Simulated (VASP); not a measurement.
# SiBPC in VASP: notebook

Runs on SiBPC. Level: PBE+D3(BJ). Tasks: single point.

Program: VASP 6.6.1. These are calculated values, not measurements. Logs are shortened: lines on timing, memory, paths and dates and some standing lists are left out, and cuts for length are marked.

**1. The cell of the first run**

The cell holds a slab with vacuum, 4 atoms: a = 3.149 Å, b = 3.149 Å, c = 17.500 Å, α = 90.00°, β = 90.00°, γ = 120.00°.

**2. Single point, PBE+D3(BJ) (layers slid over each other)**

The input, INCAR:

```
PREC = Accurate ; ENCUT = 520
EDIFF = 1E-6 ; ISMEAR = 0
SIGMA = 0.05 ; LREAL = False
LASPH = True ; NELM = 120
ALGO = Normal ; ISIF = 2
LWAVE = False ; LCHARG = False
LDIPOL = True ; IDIPOL = 3
DIPOL = 0.5 0.5 0.361 ; GGA = PE
IVDW = 12 ; NBANDS = 16
GGA_COMPAT = False ; NELMDL = -8
```

The input, KPOINTS:

```
Automatic mesh
0
Gamma
  9 9 1
```

The input, POSCAR:

```
SiBPC
1.0
    3.1485984019      0.0000000000      0.0000000000
   -1.5742992010      2.7267662024      0.0000000000
    0.0000000000      0.0000000000     17.5000000000
B P C Si
1 1 1 1
Direct
    0.3333333333      0.6666666667      0.2571428571
    0.6666666667      0.3333333333      0.2571428571
    0.8888888889      0.1111111111      0.4657142857
    1.2222222222     -0.2222222222      0.4657142857
```

Potentials or basis: VASP PAW PBE potentials, release 64 (B, P, C, Si).

On the command line:

```bash
> cat potpaw_PBE.64/B/POTCAR potpaw_PBE.64/P/POTCAR potpaw_PBE.64/C/POTCAR potpaw_PBE.64/Si/POTCAR > POTCAR
> mpirun -np 1 vasp_std > vasp.out
```

OUTCAR:

```text
PREC = Accurate
   ENCUT = 520
   EDIFF = 1E-6
   ISMEAR = 0
   LREAL = False
   LASPH = True
   NELM = 120
   ISIF = 2
   GGA = PE
   IVDW = 12
   NELMDL = -8
 IVDW          = 12

 ion  position               nearest neighbor table
   1  0.333  0.667  0.257-   2 1.82   2 1.82   2 1.82
   2  0.667  0.333  0.257-   1 1.82   1 1.82   1 1.82
   3  0.889  0.111  0.466-   4 1.82   4 1.82   4 1.82
   4  0.222  0.778  0.466-   3 1.82   3 1.82   3 1.82

  LATTYP: Found a hexagonal cell.
 ALAT       =     3.1485984019
 C/A-ratio  =     5.5580286103

  Lattice vectors:

 A1 = (   3.1485984019,   0.0000000000,   0.0000000000)
 A2 = (  -1.5742992010,   2.7267662024,   0.0000000000)
 A3 = (   0.0000000000,   0.0000000000,  17.5000000000)

Analysis of symmetry for initial positions (statically):
=====================================================================
 Subroutine PRICEL returns:
 Original cell was already a primitive cell.

 Routine SETGRP: Setting up the symmetry group for a
 hexagonal supercell.

 Subroutine GETGRP returns: Found  2 space group operations
 (whereof  2 operations were pure point group operations)
 out of a pool of 24 trial point group operations.

The static configuration has the point symmetry C_1h.

Analysis of symmetry for dynamics (positions and initial velocities):
=====================================================================
 Subroutine PRICEL returns:
 Original cell was already a primitive cell.

 Routine SETGRP: Setting up the symmetry group for a
 hexagonal supercell.

 Subroutine GETGRP returns: Found  2 space group operations
 (whereof  2 operations were pure point group operations)
 out of a pool of 24 trial point group operations.

The dynamic configuration has the point symmetry C_1h.

 Subroutine INISYM returns: Found  2 space group operations
 (whereof  2 operations are pure point group operations),
 and found     1 'primitive' translations

----------------------------------------------------------------------------------------

                                     Primitive cell

  volume of cell :     150.2461

  direct lattice vectors                    reciprocal lattice vectors
     3.148598402  0.000000000  0.000000000     0.317601635  0.183367389  0.000000000
    -1.574299201  2.726766202  0.000000000     0.000000000  0.366734779  0.000000000
     0.000000000  0.000000000 17.500000000     0.000000000  0.000000000  0.057142857

  length of vectors
     3.148598402  3.148598402 17.500000000     0.366734779  0.366734779  0.057142857

  position of ions in fractional coordinates (direct lattice)
     0.333333333  0.666666667  0.257142857
     0.666666667  0.333333333  0.257142857
     0.888888889  0.111111111  0.465714286
     0.222222222  0.777777778  0.465714286

  ion indices of the primitive-cell ions
   primitive index   ion index
                 1           1
                 2           2
                 3           3
                 4           4

----------------------------------------------------------------------------------------

 KPOINTS: Automatic mesh

Automatic generation of k-mesh.
 Grid dimensions read from file:
 generate k-points for:    9    9    1

 Generating k-lattice:

  Cartesian coordinates                     Fractional coordinates (reciprocal lattice)
     0.035289071  0.020374154  0.000000000     0.111111111  0.000000000  0.000000000
     0.000000000  0.040748309  0.000000000     0.000000000  0.111111111  0.000000000
     0.000000000  0.000000000  0.057142857     0.000000000  0.000000000  1.000000000

  Length of vectors
     0.040748309  0.040748309  0.057142857

  Shift w.r.t. Gamma in fractional coordinates (k-lattice)
     0.000000000  0.000000000  0.000000000

 Subroutine IBZKPT returns following result:
 ===========================================

 Found     25 irreducible k-points:

 Following reciprocal coordinates:
            Coordinates               Weight
  0.000000  0.000000  0.000000      1.000000
  0.111111 -0.000000  0.000000      4.000000
 -0.111111  0.111111  0.000000      2.000000
  0.222222  0.000000  0.000000      4.000000
 -0.222222  0.222222  0.000000      2.000000
  0.333333 -0.000000  0.000000      4.000000
[... 16 lines left out ...]
 -0.222222 -0.444444  0.000000      4.000000
  0.444444  0.333333  0.000000      4.000000
   k-points           NKPTS =     25   k-points in BZ     NKDIM =     25   number of bands    NBANDS=     16
   number of dos      NEDOS =    301   number of ions     NIONS =      4
   total plane-waves  NPLWV =  80640
   dimension x,y,z NGX =    24 NGY =   24 NGZ =  140
   dimension x,y,z NGXF=    48 NGYF=   48 NGZF=  280
   ions per type =               1   1   1   1
   NGX,Y,Z   is equivalent  to a cutoff of  12.67, 12.67, 13.30 a.u.
   NGXF,Y,Z  is equivalent  to a cutoff of  25.34, 25.34, 26.60 a.u.
 SYSTEM =  unknown system
   PREC   = accura    normal or accurate (medium, high low for compatibility)
   ISTART =      0    job   : 0-new  1-cont  2-samecut
   ICHARG =      2    charge: 1-file 2-atom 10-const
   ISPIN  =      1    spin polarized calculation?
   LNONCOLLINEAR =      F non collinear calculations
   LSORBIT =      F    spin-orbit coupling
   LASPH  =      T    aspherical Exc in radial PAW
   ENCUT  =  520.0 eV  38.22 Ry    6.18 a.u.   5.85  5.85 32.54*2*pi/ulx,y,z
   NELM   =    120;   NELMIN=  2; NELMDL= -8     # of ELM steps
   EDIFF  = 0.1E-05   stopping-criterion for ELM
   LREAL  =      F    real-space projection
   EDIFFG = 0.1E-04   stopping-criterion for IOM
   NSW    =      0    number of steps for IOM
   IBRION =     -1    ionic relax: 0-MD 1-quasi-New 2-CG
   NFREE  =      0    steps in history (QN), initial steepest desc. (CG)
   ISIF   =      2    stress and relaxation
   ISYM   =      2    0-nonsym 1-usesym 2-fastsym
   POTIM  = 0.5000    time-step for ionic-motion
   TEBEG  =    0.0;   TEEND  =   0.0 temperature during run
   PSTRESS=    0.0 pullay stress
   NELECT =      16.0000    total number of electrons
   NUPDOWN=      -1.0000    fix difference up-down
   EMIN   =  10.00;   EMAX   =-10.00  energy-range for DOS
   EFERMI =   0.00;   METHOD = LEGACY
   ISMEAR =     0;   SIGMA  =   0.05  broadening in eV -4-tet -1-fermi 0-gaus
   EFERMI_NEDOS =   21; number of points for ismear=-14 and -15
   IALGO  =     38    algorithm
   IMIX   =      4    mixing-type and parameters
     AMIX     =   0.40;   BMIX     =  1.00
     AMIX_MAG =   1.60;   BMIX_MAG =  1.00
  volume/ion in A,a.u.               =      37.56       253.48
  Fermi-wavevector in a.u.,A,eV,Ry     =   0.775974  1.466378  8.192550  0.602135
  Thomas-Fermi vector in A             =   1.878354
   LORBIT       =      0    0 simple, 1 ext, 2 COOP (PROOUT), +10 PAW based schemes
   GGA     = PE    functional components
   LHFCALC =     F    Hartree Fock is set to
   AEXX    =    0.0000 exact exchange contribution
   IVDW    =    12    specifies the selected vdW correction
   LEPSILON=     F    determine dielectric tensor
   LRPA    =     F    only Hartree local field effects (RPA)
 non-spin polarized calculation
 Gauss-broadening in eV      SIGMA  =   0.05
  energy-cutoff  :      520.00
  volume of cell :      150.25
 maximum number of plane-waves:      4072
   NGX = 11   NGY = 11   NGZ = 65

 dipolmoment           0.000000      0.000000     -0.000080 electrons x Angstroem

 number of electron      16.0000000 magnetization

 dipolmoment           0.000000      0.000000      0.000507 electrons x Angstroem

 Free energy of the ion-electron system (eV)
  ---------------------------------------------------
  ext. energy  EPLUGINS =         0.00000000
  ---------------------------------------------------
  free energy    TOTEN  =       -26.13571978 eV

  energy without entropy =      -26.13571978  energy(sigma->0) =      -26.13571978

 E-fermi :  -0.9423     XC(G=0):  -4.3897

 val. band max:       -1.1770563328   @ k =   0.3333   0.3333   0.0000
 cond. band min:      -0.6482827958   @ k =   0.3333   0.3333   0.0000
 fundamental gap:      0.5287735370
 Fermi energy:        -0.9423017589

 k-point     1 :       0.0000    0.0000    0.0000
  band No.  band energies     occupation
      1     -15.3509      2.00000
      2     -14.8125      2.00000
      3      -6.0721      2.00000
      4      -4.6060      2.00000
      5      -2.9457      2.00000
      6      -2.9392      2.00000
[... 8 lines left out ...]
     15       5.0718      0.00000
     16       5.7369      0.00000

 k-point     2 :       0.1111   -0.0000    0.0000
  band No.  band energies     occupation
      1     -15.1543      2.00000
      2     -14.6180      2.00000
      3      -5.8574      2.00000
      4      -4.4079      2.00000
      5      -3.8601      2.00000
      6      -3.5874      2.00000
[... 8 lines left out ...]
     15       5.5091      0.00000
     16       5.5625      0.00000

 k-point     3 :      -0.1111    0.1111    0.0000
  band No.  band energies     occupation
      1     -15.1544      2.00000
      2     -14.6180      2.00000
      3      -5.8583      2.00000
      4      -4.4075      2.00000
      5      -3.8545      2.00000
      6      -3.5872      2.00000
[... 8 lines left out ...]
     15       5.4634      0.00000
     16       5.6057      0.00000
[... 362 lines left out ...]
 k-point    23 :      -0.2222   -0.4444    0.0000
  band No.  band energies     occupation
      1     -12.1479      2.00000
      2     -11.8088      2.00000
      3      -9.2500      2.00000
      4      -8.5616      2.00000
      5      -7.0653      2.00000
      6      -6.1334      2.00000
[... 8 lines left out ...]
     15       6.5122      0.00000
     16       7.4578      0.00000

 k-point    24 :       0.4444    0.3333    0.0000
  band No.  band energies     occupation
      1     -12.1495      2.00000
      2     -11.8098      2.00000
      3      -9.2402      2.00000
      4      -8.5664      2.00000
      5      -7.0670      2.00000
      6      -6.1335      2.00000
[... 8 lines left out ...]
     15       6.4689      0.00000
     16       7.7355      0.00000

 [... further k-points ...]

------------------------ aborting loop because EDIFF is reached ----------------------------------------

 vacuum level on the upper side and lower side of the slab       (xc-potential included)        -0.007        -0.022

 Edisp (eV)   -0.69553

 E8    (eV) :    -0.2647

  FORCE on cell =-STRESS in cart. coord.  units (eV):
  Direction    XX          YY          ZZ          XY          YZ          ZX
  --------------------------------------------------------------------------------------
  -------------------------------------------------------------------------------------
  Total      -0.34973    -0.29415    -0.20324     0.04813    -0.08557     0.14822
  in kB      -3.72941    -3.13676    -2.16733     0.51325    -0.91252     1.58052
  external pressure =       -3.01 kB  Pullay stress =        0.00 kB

 VOLUME and BASIS-vectors are now :
 -----------------------------------------------------------------------------
  energy-cutoff  :      520.00
  volume of cell :      150.25
      direct lattice vectors                 reciprocal lattice vectors
     3.148598402  0.000000000  0.000000000     0.317601635  0.183367389  0.000000000
    -1.574299201  2.726766202  0.000000000     0.000000000  0.366734779  0.000000000
     0.000000000  0.000000000 17.500000000     0.000000000  0.000000000  0.057142857

 POSITION                                       TOTAL-FORCE (eV/Angst)
 -----------------------------------------------------------------------------------
     -0.00000      1.81784      4.50000         0.008370     -0.004832      0.010342
      1.57430      0.90892      4.50000        -0.048968      0.028272      0.038736
      2.62383      0.30297      8.15000         0.055154     -0.031843      0.044416
     -0.52477      2.12082      8.15000        -0.014555      0.008403     -0.093494
 -----------------------------------------------------------------------------------
    total drift:                               -0.000018      0.000011     -0.000052

  FREE ENERGIE OF THE ION-ELECTRON SYSTEM (eV)
  ---------------------------------------------------
  free  energy   TOTEN  =       -26.8312535477 eV

  energy  without entropy=      -26.8312535477  energy(sigma->0) =      -26.83125355

 vacuum level on the upper side and lower side of the slab         3.727         3.716
```

Wall time 75 s (1 thread of Intel Xeon (Emerald Rapids), shared host); peak memory 0.31 GiB.

Results:

```yaml
Free_energy: -26.8313 eV
Largest_force: 0.095 eV/Å
Band_gap_on_the_k_mesh: 0.53 eV
Dispersion_energy_per_atom: -0.174 eV
```

Forces in eV/Å, atoms in the order of the input:
```
B    0.008 -0.005  0.010
P   -0.049  0.028  0.039
C    0.055 -0.032  0.044
Si  -0.015  0.008 -0.093
```

Levels at points of the mesh, in eV from the valence-band top:
```csv
k point,band 6,band 7,band 8,band 9,band 10,band 11
"(0.00, 0.00, 0.00)",-1.76,-1.56,-1.56,2.91,4.19,4.68
```

Caveat: the cell differs from its parent crystal (layers slid over each other); semilocal functionals underestimate gaps, and a narrow one can read as zero.

(Continued in part 2 of 2.)
